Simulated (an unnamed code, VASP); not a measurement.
# TiAu (Au-Ti-Ti-Au stack, (100) layers): VASP beside the unnamed code

One calculation is typed for both programs; each brings its own data sets. How far apart do they land? The cell is taken from a series of runs on this material, whose earlier steps may have relaxed, scaled, displaced or heated it; both programs get it as it stands.

Program: the unnamed code. Level of theory: plane waves, with VASP 6.6.1 beside it; PBEsol. Results are calculated unless marked as measured.

### Step 1. The starting structure

The cell holds 4 atoms: 2 Au and 2 Ti. Its edges and angles: a = 2.870 Å, b = 2.870 Å, c = 36.200 Å, α = 90.0°, β = 90.0°, γ = 90.0°. It derives from TiAu. Vacuum lies along c.

As a file:

```xyz
4
Lattice="2.8703 0.0000 0.0000 0.0000 2.8703 0.0000 0.0000 0.0000 36.1998" Properties=species:S:1:pos:R:3
Au    0.0000    0.0000    5.7491
Au    1.4352    1.4352   11.4507
Ti    1.4352    1.4352    7.6272
Ti    0.0000    0.0000    9.5727
```

### Step 2. VASP: zone-centre phonons, PBEsol

Second derivatives magnify differences that forces hide, and they need a tight electronic threshold.

Lines of VASP's logs that name or quote its potential files are left out.

INCAR

```
SYSTEM = TiAu
PREC = Accurate
ENCUT = 500
EDIFF = 1E-08
NELM = 120
ISMEAR = 1
SIGMA = 0.2
LREAL = .FALSE.
ALGO = Normal
GGA = PS
NBANDS = 29
LASPH = .TRUE.
LORBIT = 11
LWAVE = .FALSE.
LCHARG = .FALSE.
ISIF = 2
IBRION = 8
GGA_COMPAT = .FALSE.
NELMDL = -8
KPAR = 2
```

POSCAR

```
TiAu
1.0
    2.8703323436      0.0000000000      0.0000000000
    0.0000000000      2.8703323436      0.0000000000
    0.0000000000      0.0000000000     36.1997735946
Au Ti
2 2
Direct
    0.0000000000      0.0000000000      0.1588172699
    0.5000000000      0.5000000000      0.3163207846
    0.5000000000      0.5000000000      0.2106972266
    0.0000000000      0.0000000000      0.2644408279
```

KPOINTS

```
Automatic mesh
0
Gamma
6 6 1
0 0 0
```

PAW data sets: Au and Ti_sv (PBE family, release 64).

Started as:

```bash
$ mpirun -np 2 vasp_std
```

Numbers of over 12 decimals in the logs are rounded to 6 here.

The log of the run:

```text
[banner, memory and clock lines left out]
running    2 mpi-ranks, on    1 nodes
 distrk:  each k-point on    1 cores,    2 groups
 distr:  one band on    1 cores,    1 groups

 POSCAR found type information on POSCAR AuTi
 POSCAR found :  2 types and       4 ions
|                                                                             |
|               ----> ADVICE to this user running VASP <----                  |
|                                                                             |
|     You enforced a specific xc type in the INCAR file but a different       |
|     [... a line on the potential file left out ...]
|     I HOPE YOU KNOW WHAT YOU ARE DOING!                                     |
|                                                                             |

 LDA part: xc-table for (Slater+PW92), standard interpolation
 POSCAR, INCAR and KPOINTS ok, starting setup
 FFT: planning ... GRIDC
 FFT: planning ... GRID_SOFT
 FFT: planning ... GRID
 WAVECAR not read
 entering main loop
       N       E                     dE             d eps       ncg     rms          rms(c)
DAV:   1     0.406530783159E+03    0.40653E+03   -0.21772E+04   716   0.133E+03
DAV:   2     0.165307456464E+02   -0.39000E+03   -0.37686E+03   701   0.361E+02
DAV:   3    -0.244471230407E+02   -0.40978E+02   -0.39940E+02  1001   0.107E+02
DAV:   4    -0.292841275593E+02   -0.48370E+01   -0.48229E+01   825   0.307E+01
DAV:   5    -0.297121172227E+02   -0.42799E+00   -0.42793E+00   823   0.694E+00
DAV:   6    -0.297192007946E+02   -0.70836E-02   -0.70833E-02   825   0.119E+00
DAV:   7    -0.297194398696E+02   -0.23908E-03   -0.23907E-03   829   0.161E-01
DAV:   8    -0.297194430940E+02   -0.32244E-05   -0.32244E-05   812   0.231E-02    0.175E+01
DAV:   9    -0.261602841071E+02    0.35592E+01   -0.24339E+01   666   0.379E+01    0.119E+01
DAV:  10    -0.250952581998E+02    0.10650E+01   -0.10824E+01   778   0.259E+01    0.409E+00
DAV:  11    -0.250056631908E+02    0.89595E-01   -0.26918E+00   797   0.140E+01    0.389E+00
DAV:  12    -0.248149074101E+02    0.19076E+00   -0.94687E-01   877   0.749E+00    0.763E-01
DAV:  13    -0.248089129441E+02    0.59945E-02   -0.65180E-02   676   0.204E+00    0.294E-01
DAV:  14    -0.248088728431E+02    0.40101E-04   -0.55677E-03   897   0.534E-01    0.987E-02
[...]
DAV:  23    -0.248094764891E+02   -0.12025E-04   -0.29561E-07   612   0.180E-03    0.565E-04
DAV:  24    -0.248094833471E+02   -0.68581E-05   -0.24455E-07   548   0.149E-03    0.371E-04
DAV:  25    -0.248094860373E+02   -0.26901E-05   -0.53138E-08   463   0.780E-04    0.178E-04
DAV:  26    -0.248094869298E+02   -0.89253E-06   -0.17043E-08   418   0.391E-04    0.789E-05
DAV:  27    -0.248094872943E+02   -0.36452E-06   -0.11902E-08   444   0.287E-04    0.691E-05
DAV:  28    -0.248094873763E+02   -0.82005E-07   -0.14577E-09   404   0.164E-04    0.210E-05
DAV:  29    -0.248094874306E+02   -0.54323E-07   -0.19931E-09   421   0.114E-04    0.172E-05
DAV:  30    -0.248094874342E+02   -0.35479E-08   -0.10093E-10   360   0.719E-05
   1 F= -.24809487E+02 E0= -.24812672E+02  d E =0.955265E-02
 Linear response reoptimize wavefunctions to high precision
DAV:   1    -0.248094874362E+02   -0.20309E-08   -0.16809E-10   397   0.536E-05
DAV:   2    -0.248094874361E+02    0.10914E-09    0.25017E-10   350   0.214E-05
DAV:   3    -0.248094874362E+02   -0.87311E-10    0.22503E-10   320   0.104E-05
 Linear response DOF=           4
 Linear response progress:
  Degree of freedom:   1/  4
       N       E                     dE             d eps       ncg     rms          rms(c)
RMM:   1    -0.273547309477E+00   -0.27355E+00   -0.22820E-01  1757   0.238E+00
RMM:   2    -0.273811749409E+00   -0.26444E-03   -0.16343E-02  1797   0.528E-01    0.100E-01
RMM:   3    -0.273253440099E+00    0.55831E-03   -0.11728E-03  1853   0.152E-01    0.574E-02
RMM:   4    -0.272989996609E+00    0.26344E-03   -0.92780E-04  1947   0.114E-01    0.172E-02
RMM:   5    -0.273014804049E+00   -0.24807E-04   -0.11997E-04  1982   0.402E-02    0.116E-02
RMM:   6    -0.273015115136E+00   -0.31109E-06   -0.42618E-05  1977   0.255E-02    0.140E-02
RMM:   7    -0.272985607405E+00    0.29508E-04   -0.79642E-06  1851   0.150E-02    0.193E-03
RMM:   8    -0.272979785695E+00    0.58217E-05   -0.34865E-06  2249   0.688E-03    0.118E-03
RMM:   9    -0.272974565281E+00    0.52204E-05   -0.10105E-06  2205   0.322E-03    0.531E-04
RMM:  10    -0.272970774330E+00    0.37910E-05   -0.30125E-07  2272   0.175E-03    0.268E-04
RMM:  11    -0.272969113422E+00    0.16609E-05    0.65288E-07  2324   0.915E-04    0.121E-04
RMM:  12    -0.272969117914E+00   -0.44913E-08    0.52996E-08  2346   0.512E-04    0.388E-05
 first order change of Fermi-energy  -0.75940E-03
 force on displaced ion       1 direction 1 :  -2.400   0.000  -0.002
 Linear response progress:
  Degree of freedom:   2/  4
       N       E                     dE             d eps       ncg     rms          rms(c)
RMM:   1    -0.346257444272E+00   -0.34626E+00   -0.23347E-01  1110   0.255E+00
RMM:   2    -0.346033851964E+00    0.22359E-03   -0.19441E-02  1081   0.602E-01    0.158E-01
RMM:   3    -0.346505625155E+00   -0.47177E-03   -0.29789E-03  1044   0.345E-01    0.236E-01
RMM:   4    -0.345913758671E+00    0.59187E-03   -0.11395E-03  1051   0.204E-01    0.115E-01
RMM:   5    -0.346042218192E+00   -0.12846E-03   -0.47274E-04  1104   0.114E-01    0.636E-02
RMM:   6    -0.346197062476E+00   -0.15484E-03   -0.30702E-04  1105   0.935E-02    0.513E-02
RMM:   7    -0.346180881945E+00    0.16181E-04   -0.70901E-05  1061   0.511E-02    0.124E-02
RMM:   8    -0.346169023651E+00    0.11858E-04   -0.34561E-05  1319   0.248E-02    0.630E-03
RMM:   9    -0.346149308621E+00    0.19715E-04   -0.45276E-06  1251   0.114E-02    0.585E-03
RMM:  10    -0.346116036496E+00    0.33272E-04   -0.17144E-06  1193   0.883E-03    0.967E-04
RMM:  11    -0.346119022613E+00   -0.29861E-05   -0.13636E-06  1396   0.408E-03    0.673E-04
RMM:  12    -0.346117984059E+00    0.10386E-05    0.16061E-05  1396   0.180E-03    0.346E-04
RMM:  13    -0.346118554622E+00   -0.57056E-06   -0.22973E-06  1362   0.106E-03    0.101E-04
RMM:  14    -0.346119500294E+00   -0.94567E-06    0.68728E-07  1462   0.587E-04    0.765E-05
RMM:  15    -0.346120169152E+00   -0.66886E-06    0.38120E-06  1309   0.405E-04    0.752E-05
RMM:  16    -0.346121042985E+00   -0.87383E-06    0.57884E-07  1369   0.254E-04    0.386E-05
RMM:  17    -0.346121436182E+00   -0.39320E-06    0.39838E-07  1302   0.204E-04    0.266E-05
RMM:  18    -0.346121515025E+00   -0.78843E-07    0.42099E-07  1417   0.127E-04    0.925E-06
RMM:  19    -0.346121553523E+00   -0.38497E-07   -0.40572E-07  1401   0.931E-05    0.112E-05
RMM:  20    -0.346121539797E+00    0.13726E-07    0.62258E-07  1405   0.687E-05    0.365E-06
RMM:  21    -0.346121538637E+00    0.11596E-08   -0.52907E-07  1359   0.609E-05    0.305E-06
RMM:  22    -0.346121540240E+00   -0.16026E-08    0.20420E-07  1408   0.516E-05    0.221E-06
RMM:  23    -0.346121534405E+00    0.58346E-08   -0.21423E-08  1442   0.450E-05    0.801E-07
 first order change of Fermi-energy  -0.44575E+00
 force on displaced ion       1 direction 3 :  -0.000  -0.000  -4.775
 Linear response progress:
  Degree of freedom:   3/  4
       N       E                     dE             d eps       ncg     rms          rms(c)
RMM:   1    -0.587866588973E+00   -0.58787E+00    0.32523E+01   967   0.110E+02
RMM:   2    -0.557498267273E+00    0.30368E-01   -0.33811E-01  1637   0.347E+00    0.263E-01
RMM:   3    -0.556305134092E+00    0.11931E-02   -0.26509E-02  1863   0.864E-01    0.112E-01
RMM:   4    -0.557292757131E+00   -0.98762E-03   -0.10924E-02  2185   0.383E-01    0.230E-02
RMM:   5    -0.557856040370E+00   -0.56328E-03   -0.17975E-03  2206   0.150E-01    0.373E-02
RMM:   6    -0.558146605945E+00   -0.29057E-03   -0.55824E-04  2089   0.805E-02    0.128E-02
RMM:   7    -0.558625598613E+00   -0.47899E-03   -0.14020E-04  2297   0.397E-02    0.478E-03
RMM:   8    -0.558724585706E+00   -0.98987E-04   -0.47213E-05  2238   0.200E-02    0.308E-03
RMM:   9    -0.558843287930E+00   -0.11870E-03   -0.12693E-05  2170   0.114E-02    0.108E-03
RMM:  10    -0.558854113351E+00   -0.10825E-04   -0.60704E-06  2346   0.610E-03    0.660E-04
RMM:  11    -0.558853162913E+00    0.95044E-06   -0.20109E-06  2370   0.319E-03    0.275E-04
RMM:  12    -0.558850285982E+00    0.28769E-05   -0.13759E-06  2335   0.196E-03    0.211E-04
RMM:  13    -0.558850047330E+00    0.23865E-06   -0.68525E-07  2379   0.122E-03    0.728E-05
RMM:  14    -0.558851084566E+00   -0.10372E-05   -0.79543E-07  2414   0.760E-04    0.352E-05
RMM:  15    -0.558851832728E+00   -0.74816E-06   -0.21448E-07  2366   0.507E-04    0.322E-05
RMM:  16    -0.558851396693E+00    0.43604E-06   -0.59192E-07  2395   0.359E-04    0.102E-05
RMM:  17    -0.558851476674E+00   -0.79981E-07   -0.31925E-07  2377   0.267E-04    0.900E-06
RMM:  18    -0.558851401225E+00    0.75448E-07   -0.38040E-07  2374   0.206E-04    0.382E-06
RMM:  19    -0.558851264005E+00    0.13722E-06   -0.13887E-07  2422   0.166E-04    0.558E-06
RMM:  20    -0.558851305261E+00   -0.41255E-07   -0.33690E-07  2211   0.137E-04    0.154E-06
RMM:  21    -0.558851300001E+00    0.52594E-08   -0.76131E-08  2388   0.116E-04    0.136E-06
 first order change of Fermi-energy  -0.30212E-03
 force on displaced ion       3 direction 1 :  -4.945   0.000   0.007
 Linear response progress:
  Degree of freedom:   4/  4
       N       E                     dE             d eps       ncg     rms          rms(c)
RMM:   1    -0.832929760234E+00   -0.83293E+00    0.27830E+01   616   0.109E+02
RMM:   2    -0.795313777678E+00    0.37616E-01   -0.30827E-01  1063   0.343E+00    0.315E-01
RMM:   3    -0.798383880563E+00   -0.30701E-02   -0.30134E-02  1096   0.106E+00    0.532E-01
RMM:   4    -0.794886782193E+00    0.34971E-02   -0.12214E-02  1104   0.660E-01    0.153E-01
RMM:   5    -0.795498569914E+00   -0.61179E-03   -0.45711E-03  1284   0.296E-01    0.806E-02
RMM:   6    -0.795565203288E+00   -0.66633E-04   -0.14606E-03  1248   0.163E-01    0.334E-02
RMM:   7    -0.795887882017E+00   -0.32268E-03   -0.44713E-04  1371   0.813E-02    0.246E-02
RMM:   8    -0.796116355362E+00   -0.22847E-03   -0.12145E-04  1358   0.434E-02    0.145E-02
RMM:   9    -0.796253678056E+00   -0.13732E-03   -0.57626E-05  1250   0.281E-02    0.665E-03
RMM:  10    -0.796339455001E+00   -0.85777E-04   -0.26783E-05  1362   0.169E-02    0.166E-03
RMM:  11    -0.796349092733E+00   -0.96377E-05   -0.61199E-05  1424   0.985E-03    0.126E-03
RMM:  12    -0.796360448536E+00   -0.11356E-04   -0.29645E-05  1415   0.605E-03    0.764E-04
RMM:  13    -0.796357017849E+00    0.34307E-05   -0.47278E-05  1415   0.423E-03    0.289E-04
RMM:  14    -0.796357491127E+00   -0.47328E-06   -0.22361E-05  1456   0.305E-03    0.140E-04
[...]
RMM:  18    -0.796358821892E+00   -0.56904E-06   -0.16092E-05  1402   0.139E-03    0.210E-04
RMM:  19    -0.796358850851E+00   -0.28959E-07   -0.10162E-05  1322   0.127E-03    0.248E-04
RMM:  20    -0.796359340291E+00   -0.48944E-06   -0.11689E-05  1334   0.114E-03    0.259E-04
RMM:  21    -0.796359081780E+00    0.25851E-06   -0.82567E-06  1440   0.994E-04    0.291E-04
RMM:  22    -0.796359283991E+00   -0.20221E-06   -0.11138E-05  1323   0.901E-04    0.322E-04
RMM:  23    -0.796359053465E+00    0.23053E-06   -0.58298E-06  1287   0.836E-04    0.340E-04
RMM:  24    -0.796359376946E+00   -0.32348E-06   -0.91425E-06  1357   0.766E-04    0.353E-04
RMM:  25    -0.796359162898E+00    0.21405E-06   -0.43627E-06  1473   0.697E-04    0.378E-04
 first order change of Fermi-energy   0.96336E+00
 force on displaced ion       3 direction 3 :  -0.000   0.000 -12.146
 Linear response finished
```

[end of part 1 of 3]

[Lines on the potential files, build, host, timing and source positions are cut from VASP's logs without a mark.]

[Logs are printed without paths, hosts, clocks, repeated set-up lines and the standing remarks that a program may print on its own settings, such as how far it seeks lower states.]

[Hosts, paths, dates, database ids (printed as entryN), source tags and the programs' standing remarks are cut or masked in the printed files.]

[VASP runs that did not converge can be left out without a line of their own.]
